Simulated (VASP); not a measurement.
# SrCd2Sb2 (I4/mmm) in VASP: single point with r2SCAN

Aim: the single point of SrCd2Sb2 with r2SCAN.

Program: VASP 6.6.1. These are calculated values, not measurements. Logs are shortened: lines on timing, memory, paths and dates and some standing lists are left out, and cuts for length are marked.

## Step 1: The cell of the first run

It takes space group I4/mmm (No. 139, tetragonal). The conventional cell has a = 4.895 Å, b = 4.895 Å, c = 12.484 Å, α = 90.00°, β = 90.00°, γ = 90.00°. Sr (site symmetry 4/mmm) has 10 Sb at 3.72 to 4.88 Å and 8 Cd at 3.97 Å and 4 Sr at 4.89 Å within 4.9 Å. Sb (site symmetry 4mm) has 1 Sb at 2.72 Å and 4 Cd at 3.01 Å and 4 Sr at 3.72 Å within 3.8 Å. Cd (site symmetry -4m2) has 4 Sb at 3.01 Å and 4 Cd at 3.46 Å and 4 Sr at 3.97 Å within 4.0 Å.

## Step 2: Single point, r2SCAN

POSCAR

```
SrCd2Sb2
1.0
    0.0000000000      4.8949250000      0.0000000000
    4.8949250000      0.0000000000      0.0000000000
    2.4474630000      2.4474630000     -6.2421030000
Sr Sb Cd
1 2 2
Direct
    0.0000000000      0.0000000000      0.0000000000
    0.3910000000      0.3910000000      0.2180000000
    0.6090000000      0.6090000000      0.7820000000
    0.7500000000      0.2500000000      0.5000000000
    0.2500000000      0.7500000000      0.5000000000
```

INCAR.step1

```
SYSTEM = SrCd2Sb2
PREC     = Accurate       ! precision mode
ENCUT    = 520            ! plane-wave cutoff, eV
ISMEAR   = -1             ! smearing method
SIGMA    = 0.1            ! smearing width, eV
LREAL    = .False.        ! projectors in reciprocal space
LASPH    = .True.         ! aspherical terms in the spheres
NELM     = 100            ! most SCF steps
NBANDS   = 30             ! bands
GGA      = PE             ! functional
ALGO     = Normal         ! electronic algorithm
EDIFF    = 1E-4           ! SCF threshold, eV
LWAVE    = .True.         ! write WAVECAR
LCHARG   = .False.        ! write CHGCAR
```

INCAR.step2

```
SYSTEM = SrCd2Sb2
PREC     = Accurate       ! precision mode
ENCUT    = 520            ! plane-wave cutoff, eV
EDIFF    = 1E-6           ! SCF threshold, eV
ISMEAR   = -1             ! smearing method
SIGMA    = 0.1            ! smearing width, eV
LREAL    = .False.        ! projectors in reciprocal space
LASPH    = .True.         ! aspherical terms in the spheres
NELM     = 100            ! most SCF steps
ALGO     = Normal         ! electronic algorithm
ISIF     = 2              ! what is computed and relaxed
LWAVE    = .False.        ! write WAVECAR
LCHARG   = .True.         ! write CHGCAR
METAGGA  = R2SCAN         ! meta-GGA
LMIXTAU  = .True.       
LELF     = .True.         ! ELF
LVHAR    = .True.       
NBANDS   = 30             ! bands
ISTART   = 1
```

KPOINTS

```
regular mesh
0
Gamma
  8 8 8
  0 0 0
```

Potentials or basis: VASP PAW PBE potentials, release 64 (Sr_sv, Sb, Cd).

Run with:

```bash
> cat potpaw_PBE.64/Sr_sv/POTCAR potpaw_PBE.64/Sb/POTCAR potpaw_PBE.64/Cd/POTCAR > POTCAR
> cp INCAR.step1 INCAR
> mpirun -np 1 vasp_std > vasp.out
> cp INCAR.step2 INCAR
> mpirun -np 1 vasp_std > vasp.out
```

OUTCAR:

```text
SYSTEM = SrCd2Sb2
   PREC = Accurate
   ENCUT = 520
   EDIFF = 1E-6
   ISMEAR = -1
   LREAL = .False.
   LASPH = .True.
   NELM = 100
   ISIF = 2
   METAGGA = R2SCAN
   ISTART = 1

 ion  position               nearest neighbor table
   1  0.000  0.000  0.000-   3 3.72   2 3.72   3 3.72   2 3.72   2 3.72   3 3.72   3 3.72   2 3.72
                             4 3.97   5 3.97   5 3.97   4 3.97   5 3.97   4 3.97   5 3.97   4 3.97
   2  0.391  0.391  0.218-   3 2.72   5 3.01   4 3.01   4 3.01   5 3.01   1 3.72   1 3.72   1 3.72
                             1 3.72
   3  0.609  0.609  0.782-   2 2.72   4 3.01   5 3.01   4 3.01   5 3.01   1 3.72   1 3.72   1 3.72
                             1 3.72
   4  0.750  0.250  0.500-   2 3.01   3 3.01   3 3.01   2 3.01   5 3.46   5 3.46   5 3.46   5 3.46
                             1 3.97   1 3.97   1 3.97   1 3.97
   5  0.250  0.750  0.500-   2 3.01   3 3.01   3 3.01   2 3.01   4 3.46   4 3.46   4 3.46   4 3.46
                             1 3.97   1 3.97   1 3.97   1 3.97

  LATTYP: Found a body centered tetragonal cell.
 ALAT       =     4.8949250000
 C/A-ratio  =     2.5504386686

  Lattice vectors:

 A1 = (  -2.4474630000,   2.4474620000,   6.2421030000)
 A2 = (   2.4474620000,  -2.4474630000,   6.2421030000)
 A3 = (   2.4474630000,   2.4474630000,  -6.2421030000)

Analysis of symmetry for initial positions (statically):
=====================================================================
 Subroutine PRICEL returns:
 Original cell was already a primitive cell.

 Routine SETGRP: Setting up the symmetry group for a
 body centered tetragonal supercell.

 Subroutine GETGRP returns: Found 16 space group operations
 (whereof 16 operations were pure point group operations)
 out of a pool of 16 trial point group operations.

The static configuration has the point symmetry D_4h.

Analysis of symmetry for dynamics (positions and initial velocities):
=====================================================================
 Subroutine PRICEL returns:
 Original cell was already a primitive cell.

 Routine SETGRP: Setting up the symmetry group for a
 body centered tetragonal supercell.

 Subroutine GETGRP returns: Found 16 space group operations
 (whereof 16 operations were pure point group operations)
 out of a pool of 16 trial point group operations.

The dynamic configuration has the point symmetry D_4h.

 Subroutine INISYM returns: Found 16 space group operations
 (whereof 16 operations are pure point group operations),
 and found     1 'primitive' translations

----------------------------------------------------------------------------------------

                                     Primitive cell

  volume of cell :     149.5626

  direct lattice vectors                    reciprocal lattice vectors
     0.000000000  4.894925000  0.000000000     0.000000000  0.204293222  0.080101226
     4.894925000  0.000000000  0.000000000     0.204293222  0.000000000  0.080101226
     2.447463000  2.447463000 -6.242103000     0.000000000  0.000000000 -0.160202419

  length of vectors
     4.894925000  4.894925000  7.137506577     0.219435473  0.219435473  0.160202419

  position of ions in fractional coordinates (direct lattice)
     0.000000000  0.000000000  0.000000000
     0.391000000  0.391000000  0.218000000
     0.609000000  0.609000000  0.782000000
     0.750000000  0.250000000  0.500000000
     0.250000000  0.750000000  0.500000000

  ion indices of the primitive-cell ions
   primitive index   ion index
                 1           1
                 2           2
                 3           3
                 4           4
                 5           5

----------------------------------------------------------------------------------------

 KPOINTS: regular mesh

Automatic generation of k-mesh.
 Grid dimensions read from file:
 generate k-points for:    8    8    8

 Generating k-lattice:

  Cartesian coordinates                     Fractional coordinates (reciprocal lattice)
     0.000000000  0.025536653  0.010012653     0.125000000  0.000000000  0.000000000
     0.025536653  0.000000000  0.010012653     0.000000000  0.125000000  0.000000000
     0.000000000  0.000000000 -0.020025302     0.000000000  0.000000000  0.125000000

  Length of vectors
     0.027429434  0.027429434  0.020025302

  Shift w.r.t. Gamma in fractional coordinates (k-lattice)
     0.000000000  0.000000000  0.000000000

 Subroutine IBZKPT returns following result:
 ===========================================

 Found     59 irreducible k-points:

 Following reciprocal coordinates:
            Coordinates               Weight
  0.000000  0.000000  0.000000      1.000000
  0.125000  0.000000 -0.000000      8.000000
  0.250000  0.000000 -0.000000      8.000000
  0.375000  0.000000 -0.000000      8.000000
  0.500000  0.000000 -0.000000      4.000000
  0.125000  0.125000 -0.000000      8.000000
[... 16 lines left out ...]
  0.250000  0.000000  0.125000      4.000000
  0.375000  0.000000  0.125000      8.000000
 [... further k-points ...]
   k-points           NKPTS =     59   k-points in BZ     NKDIM =     59   number of bands    NBANDS=     30
   number of dos      NEDOS =    301   number of ions     NIONS =      5
   total plane-waves  NPLWV =  69984
   dimension x,y,z NGX =    36 NGY =   36 NGZ =   54
   dimension x,y,z NGXF=    72 NGYF=   72 NGZF=  108
   ions per type =               1   2   2
   NGX,Y,Z   is equivalent  to a cutoff of  12.23, 12.23, 12.58 a.u.
   NGXF,Y,Z  is equivalent  to a cutoff of  24.45, 24.45, 25.16 a.u.
 SYSTEM =  SrCd2Sb2
   PREC   = accura    normal or accurate (medium, high low for compatibility)
   ISTART =      1    job   : 0-new  1-cont  2-samecut
   ICHARG =      0    charge: 1-file 2-atom 10-const
   ISPIN  =      1    spin polarized calculation?
   LNONCOLLINEAR =      F non collinear calculations
   LSORBIT =      F    spin-orbit coupling
   LASPH  =      T    aspherical Exc in radial PAW
   ENCUT  =  520.0 eV  38.22 Ry    6.18 a.u.   9.10  9.10 13.27*2*pi/ulx,y,z
   NELM   =    100;   NELMIN=  2; NELMDL=  0     # of ELM steps
   EDIFF  = 0.1E-05   stopping-criterion for ELM
   LREAL  =      F    real-space projection
[... 7 lines left out ...]
   TEBEG  =    0.0;   TEEND  =   0.0 temperature during run
   PSTRESS=    0.0 pullay stress
   NELECT =      44.0000    total number of electrons
   NUPDOWN=      -1.0000    fix difference up-down
   EMIN   =  10.00;   EMAX   =-10.00  energy-range for DOS
   EFERMI =   0.00;   METHOD = LEGACY
   ISMEAR =    -1;   SIGMA  =   0.10  broadening in eV -4-tet -1-fermi 0-gaus
   EFERMI_NEDOS =   21; number of points for ismear=-14 and -15
   IALGO  =     38    algorithm
   IMIX   =      4    mixing-type and parameters
     AMIX     =   0.40;   BMIX     =  1.00
     AMIX_MAG =   1.60;   BMIX_MAG =  1.00
  volume/ion in A,a.u.               =      29.91       201.86
  Fermi-wavevector in a.u.,A,eV,Ry     =   1.088808  2.057549 16.129752  1.185503
  Thomas-Fermi vector in A             =   2.224998
   LORBIT       =      0    0 simple, 1 ext, 2 COOP (PROOUT), +10 PAW based schemes
   METAGGA = R2SCAN    functional components
   LHFCALC =     F    Hartree Fock is set to
   AEXX    =    0.0000 exact exchange contribution
   IVDW    =     0    specifies the selected vdW correction
   LEPSILON=     F    determine dielectric tensor
   LRPA    =     F    only Hartree local field effects (RPA)
 non-spin polarized calculation
  energy-cutoff  :      520.00
  volume of cell :      149.56
 maximum number of plane-waves:      4052
   NGX = 19   NGY = 19   NGZ = 27

 number of electron      43.9999995 magnetization

 Free energy of the ion-electron system (eV)
  ---------------------------------------------------
  ext. energy  EPLUGINS =         0.00000000
  ---------------------------------------------------
  free energy    TOTEN  =      -108.33277359 eV

  energy without entropy =     -108.27338551  energy(sigma->0) =     -108.30307955

 E-fermi :   4.7751     XC(G=0):  -9.9399

 val. band max:        4.7600777525   @ k =  -0.1250  -0.3750   0.2500
 cond. band min:       4.7935413006   @ k =  -0.3750   0.2500   0.0000
 fundamental gap:      0.0334635481
 Fermi energy:         4.7750850801

 k-point     1 :       0.0000    0.0000    0.0000
  band No.  band energies     occupation
      1     -33.7320      2.00000
      2     -15.1010      2.00000
      3     -15.0714      2.00000
      4     -15.0714      2.00000
      5      -7.1976      2.00000
      6      -5.6794      2.00000
[... 22 lines left out ...]
     29       8.7336      0.00000
     30       8.7336      0.00000

 k-point     2 :       0.1250    0.0000   -0.0000
  band No.  band energies     occupation
      1     -33.7319      2.00000
      2     -15.1005      2.00000
      3     -15.0764      2.00000
      4     -15.0708      2.00000
      5      -7.1455      2.00000
      6      -5.6603      2.00000
[... 22 lines left out ...]
     29       8.5860      0.00000
     30       8.8205      0.00000

 k-point     3 :       0.2500    0.0000   -0.0000
  band No.  band energies     occupation
      1     -33.7316      2.00000
      2     -15.0994      2.00000
      3     -15.0883      2.00000
      4     -15.0693      2.00000
      5      -7.0167      2.00000
      6      -5.6123      2.00000
[... 22 lines left out ...]
     29       7.9066      0.00000
     30       8.5403      0.00000

 k-point     4 :       0.3750    0.0000   -0.0000
  band No.  band energies     occupation
      1     -33.7314      2.00000
      2     -15.1001      2.00000
      3     -15.0982      2.00000
      4     -15.0678      2.00000
      5      -6.8844      2.00000
      6      -5.5642      2.00000
[... 616 lines left out ...]
     29       8.5793      0.00000
     30       8.5793      0.00000

 k-point    23 :       0.2500    0.0000    0.1250
  band No.  band energies     occupation
      1     -33.7316      2.00000
      2     -15.0992      2.00000
      3     -15.0883      2.00000
      4     -15.0693      2.00000
      5      -7.0400      2.00000
      6      -5.6178      2.00000
[... 22 lines left out ...]
     29       8.0380      0.00000
     30       8.1615      0.00000

 k-point    24 :       0.3750    0.0000    0.1250
  band No.  band energies     occupation
      1     -33.7314      2.00000
      2     -15.1001      2.00000
      3     -15.0981      2.00000
      4     -15.0678      2.00000
      5      -6.9085      2.00000
      6      -5.5710      2.00000
[... 22 lines left out ...]
     29       8.2714      0.00000
     30       8.4058      0.00000

 [... further k-points ...]

------------------------ aborting loop because EDIFF is reached ----------------------------------------

  FORCE on cell =-STRESS in cart. coord.  units (eV):
  Direction    XX          YY          ZZ          XY          YZ          ZX
  --------------------------------------------------------------------------------------
  -------------------------------------------------------------------------------------
  Total       -1.9462956     -1.9462956      6.7774227      0.0000000     -0.0000005     -0.0000005
  in kB      -20.8495345    -20.8495345     72.6025942      0.0000000     -0.0000058     -0.0000058
  external PRESSURE =      10.3011751 kB  Pullay stress =       0.0000000 kB

 VOLUME and BASIS-vectors are now :
 -----------------------------------------------------------------------------
  energy-cutoff  :      520.00
  volume of cell :      149.56
      direct lattice vectors                 reciprocal lattice vectors
     0.000000000  4.894925000  0.000000000     0.000000000  0.204293222  0.080101226
     4.894925000  0.000000000  0.000000000     0.204293222  0.000000000  0.080101226
     2.447463000  2.447463000 -6.242103000     0.000000000  0.000000000 -0.160202419

 POSITION                                       TOTAL-FORCE (eV/Angst)
 -----------------------------------------------------------------------------------
      0.00000      0.00000      0.00000        -0.000000     -0.000000     -0.000000
      2.44746      2.44746     -1.36078         0.000000      0.000000     -1.906515
      4.89493      4.89493     -4.88132        -0.000000     -0.000000      1.906515
      2.44746      4.89493     -3.12105        -0.000000     -0.000000     -0.000000
      4.89493      2.44746     -3.12105         0.000000      0.000000      0.000000
 -----------------------------------------------------------------------------------
    total drift:                               -0.000000      0.000000     -0.000000

  FREE ENERGIE OF THE ION-ELECTRON SYSTEM (eV)
  ---------------------------------------------------
  free  energy   TOTEN  =      -108.3327735919 eV

  energy  without entropy=     -108.2733855129  energy(sigma->0) =     -108.30307955
```

Wall time 20 min (1 thread of Oxide Virtual Turin-like, shared host); peak memory 0.43 GiB.

What came out:

| Property | Result |
| --- | --- |
| Free energy | -108.3328 eV |
| Pressure | 1.0 GPa |
| Largest force | 1.907 eV/Å |
| Band gap on the k mesh | zero (bands 22 and 23 overlap by 1.58 eV) |

Forces in eV/Å, atoms in the order of the input:
```
Sr   0.000  0.000  0.000
Sb   0.000  0.000 -1.907
Sb   0.000  0.000  1.907
Cd   0.000  0.000  0.000
Cd   0.000  0.000  0.000
```

Levels at points of the mesh, in eV from the Fermi level:
| k point | band 20 | band 21 | band 22 | band 23 | band 24 | band 25 |
| --- | --- | --- | --- | --- | --- | --- |
| (0.00, 0.00, 0.00) | -2.23 | -2.23 | -0.64 | -0.02 | 0.20 | 0.99 |
| (0.50, 0.00, 0.00) | -2.62 | -1.29 | -1.05 | 0.68 | 0.71 | 1.72 |
| (0.50, 0.50, 0.00) | -4.01 | -2.76 | -0.78 | 0.22 | 0.52 | 2.77 |
| (0.00, 0.00, 0.50) | -2.36 | -1.29 | -0.52 | -0.52 | -0.31 | 2.30 |

Caveat: the PAW data sets were made with another functional, which shifts forces and pressure a little; spin-orbit coupling is left out, which moves the levels of the heavy elements.
